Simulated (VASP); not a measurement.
These are LDA (Ceperley-Alder, Perdew-Zunger), VASP's LDA PAW potentials (set 64) (plane waves; VASP 6.6.1) values and carry that method's errors.

The input files of a VASP run:

**INCAR**
```
SYSTEM = ZnGeP2
PREC = Accurate
ENCUT = 500
EDIFF = 1E-6
NELM = 100
ALGO = Normal
LREAL = .FALSE.
LASPH = .TRUE.
ISMEAR = 0
SIGMA = 0.05
LMAXMIX = 4
LWAVE = .FALSE.
LCHARG = .FALSE.
IBRION = 2
ISIF = 3
NSW = 40
EDIFFG = -0.02
PSTRESS = 200
```

**POSCAR**
```
ZnGeP2
1.0
 -2.5515673342   2.5515673342   5.0393339215
  2.5515673342  -2.5515673342   5.0393339215
  2.5515673342   2.5515673342  -5.0393339215
Zn Ge P
2 2 4
direct
  0.0000000000   0.0000000000   0.0000000000
  0.7500000000   0.2500000000   0.5000000000
  0.5000000000   0.5000000000   0.0000000000
  0.2500000000   0.7500000000   0.5000000000
  0.8750000000   0.8773631272   0.5023631272
  0.1226368728   0.6250000000   0.9976368728
  0.3750000000   0.3726368728   0.4976368728
  0.6273631272   0.1250000000   0.0023631272
```

KPOINTS:
```
kpoints
0
Gamma
  6 6 6
0 0 0
```

POTCAR, in this order: Zn Ge_d P (LDA.64 set). Program: vasp_std.

The resulting files:

OSZICAR:
```
       N       E                     dE             d eps       ncg     rms          rms(c)
DAV:   1     0.701667423387E+03    0.70167E+03   -0.33069E+04  3057   0.323E+03
DAV:   2     0.910782215129E+02   -0.61059E+03   -0.59419E+03  2580   0.830E+02
DAV:   3    -0.324913740157E+02   -0.12357E+03   -0.12115E+03  2813   0.217E+02
DAV:   4    -0.404965071612E+02   -0.80051E+01   -0.79624E+01  3143   0.615E+01
DAV:   5    -0.406873402035E+02   -0.19083E+00   -0.19054E+00  3080   0.102E+01    0.152E+01
DAV:   6    -0.389385103413E+02    0.17488E+01   -0.50642E+00  3339   0.503E+01    0.103E+01
DAV:   7    -0.387791365305E+02    0.15937E+00   -0.37741E+00  3186   0.135E+01    0.470E+00
DAV:   8    -0.387507172505E+02    0.28419E-01   -0.17680E-01  3133   0.302E+00    0.179E+00
DAV:   9    -0.387381711001E+02    0.12546E-01   -0.41297E-02  3418   0.119E+00    0.209E-01
DAV:  10    -0.387379979842E+02    0.17312E-03   -0.37185E-03  3052   0.527E-01    0.158E-01
DAV:  11    -0.387379843734E+02    0.13611E-04   -0.33096E-04  3368   0.176E-01    0.815E-02
DAV:  12    -0.387379855238E+02   -0.11504E-05   -0.10591E-04  3321   0.148E-01    0.172E-02
DAV:  13    -0.387379831939E+02    0.23299E-05   -0.24962E-05  2898   0.764E-02    0.836E-03
DAV:  14    -0.387379831916E+02    0.23210E-08   -0.53012E-06  2617   0.158E-02
   1 F= -.22355995E+02 E0= -.22355995E+02  d E =-.223560E+02
```

File OUTCAR:
```
------------------------ aborting loop because EDIFF is reached ----------------------------------------
  FORCE on cell =-STRESS in cart. coord.  units (eV):
  Direction    XX          YY          ZZ          XY          YZ          ZX
  --------------------------------------------------------------------------------------
  Total       16.3917483     16.3917483     16.4149883      0.0000000      0.0000000      0.0000000
  in kB      200.1191566    200.1191566    200.4028822      0.0000000      0.0000000      0.0000000
  external PRESSURE =       0.2137318 kB  Pullay stress =     200.0000000 kB
  volume of cell :      131.23
      direct lattice vectors                 reciprocal lattice vectors
    -2.551567334  2.551567334  5.039333921     0.000000000  0.195957988  0.099219462
     2.551567334 -2.551567334  5.039333921     0.195957988  0.000000000  0.099219462
     2.551567334  2.551567334 -5.039333921     0.195957988  0.195957988  0.000000000
  FREE ENERGIE OF THE ION-ELECTRON SYSTEM (eV)
  ---------------------------------------------------
  free  energy   TOTEN  =       -38.7379831916 eV

  energy  without entropy=      -38.7379831916  energy(sigma->0) =      -38.73798319
  enthalpy is  TOTEN    =       -22.3559949941 eV   P V=       16.3819881975

 reached required accuracy - stopping structural energy minimisation
```
(Selected blocks of OUTCAR.)

OUTCAR:
```
 val. band max:        6.4256566419   @ k =   0.0000   0.0000   0.0000

 cond. band min:       7.2167413084   @ k =   0.0000   0.0000   0.0000


 Fermi energy:         6.6729919912

 k-point     1 :       0.0000    0.0000    0.0000
  band No.  band energies     occupation
      1     -18.8896      2.00000
      2     -18.8892      2.00000
      3     -18.8892      2.00000
      4     -18.8773      2.00000
      5     -18.8679      2.00000
      6     -18.8679      2.00000
      7     -18.8330      2.00000
      8     -18.8270      2.00000
      9     -18.8261      2.00000
     10     -18.8196      2.00000
     11      -8.4619      2.00000
     12      -4.6758      2.00000
     13      -4.6690      2.00000
     14      -4.6690      2.00000
     15      -3.9260      2.00000
     16      -1.7271      2.00000
     17      -1.7057      2.00000
     18      -1.6720      2.00000
     19      -1.6720      2.00000
     20      -1.6404      2.00000
     21      -1.4866      2.00000
     22      -1.4179      2.00000
     23      -1.2315      2.00000
     24      -1.1936      2.00000
     25      -1.1313      2.00000
     26      -1.1313      2.00000
     27       0.1943      2.00000
     28       1.0996      2.00000
     29       1.0996      2.00000
     30       1.4964      2.00000
     31       1.7978      2.00000
     32       2.9788      2.00000
     33       2.9788      2.00000
     34       6.3614      2.00000
     35       6.3614      2.00000
     36       6.4257      2.00000
     37       7.2167      0.00000
     38       7.6069      0.00000
     39       9.1101      0.00000
     40       9.4398      0.00000
     41       9.4621      0.00000
     42       9.4621      0.00000
     43      11.0932      0.00000

 k-point     2 :       0.1667   -0.0000    0.0000
  band No.  band energies     occupation
      1     -18.8906      2.00000
      2     -18.8886      2.00000
      3     -18.8882      2.00000
      4     -18.8776      2.00000
      5     -18.8693      2.00000
...
```

The compound is ZnGeP2 in the chalcopyrite structure. It was relaxed first under an external pressure of 20 GPa.
